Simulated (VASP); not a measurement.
VASP input:

### INCAR
```
SYSTEM = Cu3Au
PREC = Accurate
ENCUT = 520
EDIFF = 1E-6
NELM = 60
ALGO = Normal
LREAL = .FALSE.
LASPH = .TRUE.
ISMEAR = 1
SIGMA = 0.1
GGA = PE
LMAXMIX = 6
LWAVE = .FALSE.
LCHARG = .FALSE.
ISIF = 2
```

File POSCAR:
```
Cu3Au
1
    3.8250000000     0.0000000000     0.0000000000
    0.0000000000     3.8250000000     0.0000000000
    0.0000000000     0.0000000000     3.8250000000
Cu Au
3 1
Direct
  0.0000000000   0.5000000000   0.5000000000
  0.5000000000   0.0000000000   0.5000000000
  0.5000000000   0.5000000000   0.0000000000
  0.0000000000   0.0000000000   0.0000000000
```

### KPOINTS
```
Automatic mesh
0
Gamma
6 6 6
0 0 0
```

POTCAR, in this order: Au Cu (PBE.64 set). Program: vasp_std.

Task: Does this input run properly? What does VASP do?

Result: There is a fault: POTCAR lists the elements in another order than POSCAR. The run ends without an error. Against the sound run, the pressure rises by 42.49 GPa.

standard output:
```
 POSCAR found type information on POSCAR CuAu
 POSCAR found :  2 types and       4 ions
 Reading from existing POTCAR
 Reading from existing POTCAR
 WARNING: type information on POSCAR and POTCAR are incompatible
 POTCAR overwrites the type information in POSCAR
 typ   1 type information:  Cu Au
 WARNING: type information on POSCAR and POTCAR are incompatible
 POTCAR overwrites the type information in POSCAR
 typ   2 type information:  Au Cu
 LDA part: xc-table for (Slater+PW92), standard interpolation
 POSCAR, INCAR and KPOINTS ok, starting setup
 WAVECAR not read
 entering main loop
       N       E                     dE             d eps       ncg     rms          rms(c)
DAV:   1     0.389794232019E+03    0.38979E+03   -0.22407E+04  1056   0.215E+03
DAV:   2     0.110073206722E+02   -0.37879E+03   -0.36659E+03  1122   0.450E+02
DAV:   3    -0.133315735743E+02   -0.24339E+02   -0.23050E+02  1176   0.120E+02
DAV:   4    -0.138983021338E+02   -0.56673E+00   -0.56480E+00  1224   0.168E+01
DAV:   5    -0.139136461737E+02   -0.15344E-01   -0.15340E-01  1352   0.270E+00    0.248E+01
DAV:   6    -0.126924744977E+02    0.12212E+01   -0.58007E+00  1396   0.453E+01    0.135E+01
DAV:   7    -0.129179077872E+02   -0.22543E+00   -0.44993E+00  1340   0.771E+01    0.130E+01
DAV:   8    -0.124727567931E+02    0.44515E+00   -0.56390E+00  1412   0.355E+01    0.397E+00
DAV:   9    -0.124631854805E+02    0.95713E-02   -0.11569E-01  1464   0.813E+00    0.282E-01
DAV:  10    -0.124625811455E+02    0.60434E-03   -0.88118E-03  1394   0.227E+00    0.108E-01
DAV:  11    -0.124625058721E+02    0.75273E-04   -0.42853E-04  1598   0.455E-01    0.483E-02
DAV:  12    -0.124624864339E+02    0.19438E-04   -0.92496E-05  1494   0.261E-01    0.842E-03
DAV:  13    -0.124624862057E+02    0.22825E-06   -0.58545E-06  1172   0.223E-02
   1 F= -.12462486E+02 E0= -.12462915E+02  d E =0.128581E-02
```

File OUTCAR:
```
------------------------ aborting loop because EDIFF is reached ----------------------------------------
  FORCE on cell =-STRESS in cart. coord.  units (eV):
  Direction    XX          YY          ZZ          XY          YZ          ZX
  --------------------------------------------------------------------------------------
  Total       13.3270834     13.3270834     13.3270834     -0.0000000     -0.0000000      0.0000000
  in kB      381.5499309    381.5499309    381.5499309     -0.0000000     -0.0000000      0.0000000
  external PRESSURE =     381.5499309 kB  Pullay stress =       0.0000000 kB
  volume of cell :       55.96
      direct lattice vectors                 reciprocal lattice vectors
     3.825000000  0.000000000  0.000000000     0.261437908  0.000000000  0.000000000
     0.000000000  3.825000000  0.000000000     0.000000000  0.261437908  0.000000000
     0.000000000  0.000000000  3.825000000     0.000000000  0.000000000  0.261437908
  FREE ENERGIE OF THE ION-ELECTRON SYSTEM (eV)
  ---------------------------------------------------
  free  energy   TOTEN  =       -12.4624862057 eV

  energy  without entropy=      -12.4637720156  energy(sigma->0) =      -12.46291481
```
(Selected blocks of OUTCAR.)

To mend it, use POTCAR Cu Au of the PBE.64 set.

The mended run (PBE GGA, plane waves, VASP's PBE PAW potentials (set 64)) converges, and its OSZICAR ends with
```
   1 F= -.14553608E+02 E0= -.14553893E+02  d E =0.857298E-03
```

The compound is Cu3Au in the L1_2 structure. The cell was not relaxed at this level.
